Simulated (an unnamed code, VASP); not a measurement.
**Two plane-wave programs on WAu**

File INCAR:

```
PREC     = Accurate       # precision mode
ENCUT    = 600            # plane-wave cutoff, eV
EDIFF    = 1E-6           # SCF threshold, eV
ISMEAR   = -1             # smearing method
SIGMA    = 0.05           # smearing width, eV
LREAL    = False          # projectors in reciprocal space
LASPH    = True           # aspherical terms in the spheres
NELM     = 80             # most SCF steps
ALGO     = Normal         # electronic algorithm
ISIF     = 3              # what is computed and relaxed
LWAVE    = False          # write WAVECAR
LCHARG   = False          # write CHGCAR
GGA      = PE             # functional
IBRION   = 2              # ionic algorithm
NSW      = 40             # ionic steps
EDIFFG   = -0.01          # ionic threshold
```

The input KPOINTS:

```
Automatic mesh
0
Gamma
  8 8 8
```

File POSCAR:

```
WAu
1.0
    0.0000000000      2.7479792600      2.7479792600
    2.7479792600      0.0000000000      2.7479792600
    2.7479792600      2.7479792600      0.0000000000
W Au
1 1
Direct
    0.0000000000      0.0000000000      0.0000000000
    0.7500000000      0.7500000000      0.7500000000
```

File input.yaml:

```yaml
crystal:
  lattice:
    - [0.0, 2.74797926, 2.74797926]
    - [2.74797926, 0.0, 2.74797926]
    - [2.74797926, 2.74797926, 0.0]
  atoms:
    - { symbol: W, position: [0.0, 0.0, 0.0] }
    - { symbol: Au, position: [0.75, 0.75, 0.75] }
hamiltonian:
  xc: pbe
  pseudopotentials: { kind: paw }
kpoints:
  mp_grid: { grid: [8, 8, 8] }
scf:
  occupations: { method: fermi_dirac, width: 0.05 }
output:
  forces: true
  stress: true
  eigenvalues: true
relax:
  f_tol: 0.01
  max_steps: 40
  cell: { stress_tol: 0.05 }
```

The cell was built by a generator and needn't be a form met in nature.

Alike in both runs: task relaxation of cell and atoms; functional PBE; k mesh 8 × 8 × 8; occupations fermi-dirac, width 0.05 eV; no spin polarisation.

|  | VASP | unnamed code |
| --- | --- | --- |
| version | VASP 6.6.1 | unnamed code |
| potentials or method | VASP PAW PBE potentials, release 54 (W_sv, Au) | unnamed-code PAW |
| plane-wave cutoff (eV) | 600 | 420 |
| valence electrons in the cell | 25 | 33 |

The unnamed code gave:

- gap on the k mesh at the Fermi level, each at its own relaxed structure (eV): none
- relaxed volume (Å³/atom): 24.63
- relaxed cell length with the largest relative difference (Å): 4.114
- energy change over the relaxation (meV/atom): -335

Question: Which values does VASP return?

Answer: gap on the k mesh at the Fermi level, each at its own relaxed structure (eV): none; relaxed volume (Å³/atom): 24.65; relaxed cell length with the largest relative difference (Å): 4.116; energy change over the relaxation (meV/atom): -340.

A gap of «none» marks a metal or a gap that the smearing closes. The two sets of potentials don't hold the same shells in valence.

Caveats: the volume moved by over 15 %; the plane-wave basis is chosen anew once the cell has moved, so the energies of steps on either side of that aren't comparable (unnamed code). Spin-orbit coupling is left out, which matters for the levels of Au, W.

Cost of the runs:

- unnamed code: 8.8 s of wall time on 2 threads of an Intel Xeon 6975P-C (Granite Rapids), started by `dft run input.yaml --threads 2 --pin off --max-ram 5632MiB --backend cpu --events-out ev --progress --plain --runs-dir out`.

Each time is that of a single run on a host shared with other jobs, which can slow it. The unnamed code's time covers its whole relaxation, of 7 steps. The unnamed code was a development build.
